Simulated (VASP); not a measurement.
Method: PBE GGA, VASP's PBE PAW potentials (set 64) (plane waves; VASP 6.6.1).

Input for VASP

KPOINTS:
```
Automatic mesh
0
Gamma
8 8 8
0 0 0
```

POSCAR:
```
EuO
1
    0.0000000000     2.4515509734     2.4515509734
    2.4515509734     0.0000000000     2.4515509734
    2.4515509734     2.4515509734     0.0000000000
Eu O
1 1
Direct
  0.0000000000   0.0000000000   0.0000000000
  0.5000000000   0.5000000000   0.5000000000
```

### INCAR
```
LREAL = .False.
LWAVE = .False.
ISIF = 2
SIGMA = 0.05   # width (eV)
ISMEAR = 0
LASPH = .True.   # aspherical one-centre terms
ENCUT = 600
EDIFF = 1E-7   # SCF stop (eV)
ALGO = Normal
LCHARG = .False.
LMAXMIX = 6   # l cut-off of mixed one-centre charges
GGA = PE   # PBE
SYSTEM = EuO
PREC = Accurate
NELM = 100   # most electronic steps
```

POTCAR, in this order: Eu_2 O (PBE.64 set). Program: vasp_std.

The resulting files:

OSZICAR:
```
       N       E                     dE             d eps       ncg     rms          rms(c)
DAV:   1     0.103038809106E+03    0.10304E+03   -0.69595E+03   662   0.138E+03
DAV:   2    -0.423326929148E+01   -0.10727E+03   -0.99662E+02   956   0.349E+02
DAV:   3    -0.149162458033E+02   -0.10683E+02   -0.10472E+02  1001   0.108E+02
DAV:   4    -0.151417993065E+02   -0.22555E+00   -0.22493E+00   974   0.125E+01
DAV:   5    -0.151446873694E+02   -0.28881E-02   -0.28872E-02   939   0.116E+00    0.182E+01
DAV:   6    -0.132662309746E+02    0.18785E+01   -0.12774E+01  1006   0.308E+01    0.181E+01
DAV:   7    -0.131874432579E+02    0.78788E-01   -0.49042E-01   968   0.690E+00    0.109E+01
DAV:   8    -0.131993644415E+02   -0.11921E-01   -0.79582E-02   980   0.376E+00    0.486E-01
DAV:   9    -0.131992215452E+02    0.14290E-03   -0.27038E-03   824   0.497E-01    0.136E-01
DAV:  10    -0.131995897812E+02   -0.36824E-03   -0.61868E-04   896   0.278E-01    0.710E-02
DAV:  11    -0.131995964008E+02   -0.66196E-05   -0.22745E-05   989   0.603E-02    0.195E-02
DAV:  12    -0.131995994355E+02   -0.30347E-05   -0.72591E-06   713   0.260E-02    0.135E-03
DAV:  13    -0.131995995587E+02   -0.12323E-06   -0.23169E-07   896   0.505E-03    0.126E-03
DAV:  14    -0.131995996385E+02   -0.79778E-07   -0.34939E-08   403   0.176E-03
   1 F= -.13199600E+02 E0= -.13199600E+02  d E =-.202773E-18
```

**OUTCAR**
```
------------------------ aborting loop because EDIFF is reached ----------------------------------------
  FORCE on cell =-STRESS in cart. coord.  units (eV):
  Direction    XX          YY          ZZ          XY          YZ          ZX
  --------------------------------------------------------------------------------------
  Total        1.0119620      1.0119620      1.0119620     -0.0000000     -0.0000000      0.0000000
  in kB       55.0201800     55.0201800     55.0201800     -0.0000000     -0.0000000      0.0000000
  external PRESSURE =      55.0201800 kB  Pullay stress =       0.0000000 kB
  volume of cell :       29.47
      direct lattice vectors                 reciprocal lattice vectors
     0.000000000  2.451550973  2.451550973    -0.203952520  0.203952520  0.203952520
     2.451550973  0.000000000  2.451550973     0.203952520 -0.203952520  0.203952520
     2.451550973  2.451550973  0.000000000     0.203952520  0.203952520 -0.203952520
  FREE ENERGIE OF THE ION-ELECTRON SYSTEM (eV)
  ---------------------------------------------------
  free  energy   TOTEN  =       -13.1995996385 eV

  energy  without entropy=      -13.1995996385  energy(sigma->0) =      -13.19959964
```
(Selected blocks of OUTCAR.)

The 4f electrons are frozen in the core of the lanthanide potential, so 4f levels, which can set the real gap, and their magnetism are missing.

The compound is EuO in the rock salt structure. This cell was strained or had an atom moved on purpose.
